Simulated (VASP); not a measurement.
VASP ran on this input.

### INCAR
```
SYSTEM = Ge
PREC = Accurate
ENCUT = 400
EDIFF = 1E-6
NELM = 100
ALGO = Normal
LREAL = .FALSE.
LASPH = .TRUE.
ISMEAR = 0
SIGMA = 0.05
GGA = PE
LMAXMIX = 4
LWAVE = .FALSE.
LCHARG = .FALSE.
ISIF = 2
LSORBIT = .TRUE.
MAGMOM = 0 0 0 0 0 0
GGA_COMPAT = .FALSE.
```

### POSCAR
```
Ge
1
    0.0000000000     2.8290000000     2.8290000000
    2.8290000000     0.0000000000     2.8290000000
    2.8290000000     2.8290000000     0.0000000000
Ge
2
Direct
  0.0000000000   0.0000000000   0.0000000000
  0.2500000000   0.2500000000   0.2500000000
```

File KPOINTS:
```
Automatic mesh
0
Gamma
6 6 6
0 0 0
```

POTCAR, in this order: Ge_d (PBE.64 set). Program: vasp_std.

Output of the run:

standard output:
```
 POSCAR found type information on POSCAR Ge
 POSCAR found :  1 types and       2 ions
 Reading from existing POTCAR

 -----------------------------------------------------------------------------
|                                                                             |
|     EEEEEEE  RRRRRR   RRRRRR   OOOOOOO  RRRRRR      ###     ###     ###     |
|     E        R     R  R     R  O     O  R     R     ###     ###     ###     |
|     E        R     R  R     R  O     O  R     R     ###     ###     ###     |
|     EEEEE    RRRRRR   RRRRRR   O     O  RRRRRR       #       #       #      |
|     E        R   R    R   R    O     O  R   R                               |
|     E        R    R   R    R   O     O  R    R      ###     ###     ###     |
|     EEEEEEE  R     R  R     R  OOOOOOO  R     R     ###     ###     ###     |
|                                                                             |
|     ERROR: Noncollinear calculations require that VASP is compiled          |
|     without the flag -DNGXhalf and-DNGZhalf.                                |
|     You probably tried to run a noncollinear calculation                    |
|     (LNONCOLLINEAR=T) with the executable vasp_std. Use vasp_ncl            |
|     instead!                                                                |
|                                                                             |
|       ---->  I REFUSE TO CONTINUE WITH THIS SICK JOB ... BYE!!! <----       |
|                                                                             |
 -----------------------------------------------------------------------------
```

Problem. From input and log, find the fault in this run and mend it.

Solution. The cause: LSORBIT needs the non-collinear program vasp_ncl. VASP stops with an error: ERROR: Noncollinear calculations require that VASP is compiled without the flag -DNGXhalf and-DNGZhalf. You probably tried to run a noncollinear calculation (LNONCOLLINEAR=T) with the executable vasp_std. Use vasp_ncl instead! ----> I REFUSE TO CONTINUE WITH THIS SICK JOB ... BYE!!! <---- To mend it, run vasp_ncl.

The mended run (PBE GGA with spin-orbit coupling, plane waves, VASP's PBE PAW potentials (set 64)) converges, and its OSZICAR ends with
```
   1 F= -.89834622E+01 E0= -.89833038E+01  d E =-.316656E-03  mag=     0.0000     0.0000    -0.0000
```

The compound is Ge in the diamond structure. The cell was not relaxed at this level.
